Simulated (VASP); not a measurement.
Level of theory: PBEsol GGA, VASP's PBE PAW potentials (set 64) (plane waves; VASP).

The input files of a VASP run:

### POSCAR
```
SrZrN2
1.0
  1.6769358053   0.9681792213   5.8760615300
 -1.6769358053   0.9681792213   5.8760615300
  0.0000000000  -1.9363584426   5.8760615300
Sr Zr N
1 1 2
direct
  0.0000000000   0.0000000000   0.0000000000
  0.5000000000   0.5000000000   0.5000000000
  0.7666848287   0.7666848287   0.7666848287
  0.2333151713   0.2333151713   0.2333151713
```

KPOINTS:
```
Automatic mesh
0
Gamma
7 7 7
0 0 0
```

INCAR:
```
# general
SYSTEM   =  SrZrN2
PREC     =  Accurate
ENCUT    =  520
LREAL    =  F   # projection in real space or not
LASPH    =  T

# electronic loop
EDIFF    =  1E-6   # SCF stop (eV)
NELM     =  100
ALGO     =  Normal   # blocked Davidson
LMAXMIX  =  4

# smearing
ISMEAR   =  0   # Gaussian
SIGMA    =  0.05   # width (eV)

# functional
GGA      =  PS

# ions
IBRION   =  2
NSW      =  60
ISIF     =  3   # ions, shape and volume
EDIFFG   =  -0.02   # ionic stop

# output
LWAVE    =  F
LCHARG   =  F
```

POTCAR, in this order: Sr_sv Zr_sv N (PBE.64 set). Program: vasp_std.

Output of the run:

OSZICAR:
```
       N       E                     dE             d eps       ncg     rms          rms(c)
DAV:   1     0.238676199444E+03    0.23868E+03   -0.17672E+04  1760   0.161E+03
DAV:   2    -0.234149533628E+02   -0.26209E+03   -0.25077E+03  2208   0.386E+02
DAV:   3    -0.399689576253E+02   -0.16554E+02   -0.16414E+02  2876   0.860E+01
DAV:   4    -0.406429759981E+02   -0.67402E+00   -0.67319E+00  2400   0.148E+01
DAV:   5    -0.406539611445E+02   -0.10985E-01   -0.10983E-01  2448   0.195E+00    0.321E+01
DAV:   6    -0.341747684103E+02    0.64792E+01   -0.41567E+01  2048   0.379E+01    0.272E+01
DAV:   7    -0.340012952420E+02    0.17347E+00   -0.39697E+00  2340   0.118E+01    0.146E+01
DAV:   8    -0.339446377162E+02    0.56658E-01   -0.40902E-01  2168   0.456E+00    0.874E-01
DAV:   9    -0.339391663182E+02    0.54714E-02   -0.43892E-02  2616   0.132E+00    0.829E-01
DAV:  10    -0.339390200943E+02    0.14622E-03   -0.11088E-02  2136   0.825E-01    0.160E-01
DAV:  11    -0.339389394945E+02    0.80600E-04   -0.24404E-03  2004   0.342E-01    0.122E-01
DAV:  12    -0.339389212499E+02    0.18245E-04   -0.36221E-04  1996   0.143E-01    0.360E-02
DAV:  13    -0.339389242968E+02   -0.30469E-05   -0.37272E-05  2284   0.466E-02    0.198E-02
DAV:  14    -0.339389243018E+02   -0.50222E-08   -0.30900E-06  1700   0.133E-02
   1 F= -.33938924E+02 E0= -.33938924E+02  d E =-.339389E+02
       N       E                     dE             d eps       ncg     rms          rms(c)
DAV:   1    -0.339396340685E+02   -0.70977E-03   -0.92793E-02  1760   0.232E+00    0.263E-01
DAV:   2    -0.339393407738E+02    0.29329E-03   -0.21556E-03  2368   0.363E-01    0.115E-01
DAV:   3    -0.339391962358E+02    0.14454E-03   -0.44290E-04  2724   0.166E-01    0.563E-02
DAV:   4    -0.339391974800E+02   -0.12443E-05   -0.55319E-05  2660   0.470E-02    0.422E-02
DAV:   5    -0.339392035257E+02   -0.60457E-05   -0.14844E-05  3068   0.192E-02    0.251E-02
DAV:   6    -0.339392074480E+02   -0.39223E-05   -0.61491E-06  2572   0.142E-02    0.565E-03
DAV:   7    -0.339392070182E+02    0.42977E-06   -0.94044E-07   964   0.631E-03
   2 F= -.33939207E+02 E0= -.33939207E+02  d E =-.282716E-03
```

OUTCAR:
```
------------------------ aborting loop because EDIFF is reached ----------------------------------------
  FORCE on cell =-STRESS in cart. coord.  units (eV):
  Direction    XX          YY          ZZ          XY          YZ          ZX
  --------------------------------------------------------------------------------------
  Total        0.0253713      0.0253713      0.0153671      0.0000000     -0.0000000      0.0000000
  in kB        0.7112934      0.7112933      0.4308224      0.0000000     -0.0000000      0.0000000
  external PRESSURE =       0.6178030 kB  Pullay stress =       0.0000000 kB
  volume of cell :       57.15
      direct lattice vectors                 reciprocal lattice vectors
     1.675582785  0.967398055  5.876012839     0.298403639  0.172283442  0.056727809
    -1.675582785  0.967398055  5.876012839    -0.298403639  0.172283442  0.056727809
     0.000000000 -1.934796110  5.876012839     0.000000000 -0.344566884  0.056727809
 POSITION                                       TOTAL-FORCE (eV/Angst)
 -----------------------------------------------------------------------------------
     -0.00000     -0.00000      0.00000         0.000000     -0.000000     -0.000000
      0.00000      0.00000      8.81402         0.000000     -0.000000     -0.000000
      0.00000      0.00000     13.51204         0.000000      0.000000     -0.016108
      0.00000      0.00000      4.11600         0.000000     -0.000000      0.016108
 -----------------------------------------------------------------------------------
    total drift:                                0.000000      0.000000      0.000000
  FREE ENERGIE OF THE ION-ELECTRON SYSTEM (eV)
  ---------------------------------------------------
  free  energy   TOTEN  =       -33.9392070182 eV

  energy  without entropy=      -33.9392063617  energy(sigma->0) =      -33.93920669

 reached required accuracy - stopping structural energy minimisation
```
(Selected blocks of OUTCAR.)

CONTCAR:
```
SrZrN2
   1.00000000000000
     1.6755827850428231    0.9673980549742360    5.8760128390627404
    -1.6755827850428231    0.9673980549742360    5.8760128390627404
     0.0000000000000000   -1.9347961099484721    5.8760128390627404
  Sr              Zr              N
     1     1     2
Direct
     0.0000000000000000    0.0000000000000000    0.0000000000000000
     0.5000000000000000    0.5000000000000000    0.5000000000000000
     0.7665082162585787    0.7665082162585787    0.7665082162585787
     0.2334917837414213    0.2334917837414213    0.2334917837414213
```

The structure comes from a computed database's SrZrN2 entry (R-3m); how it stands against other phases isn't given here. This run relaxes it. Symmetry was kept, so distortions that lower it aren't found. The start is the result of an earlier pass.
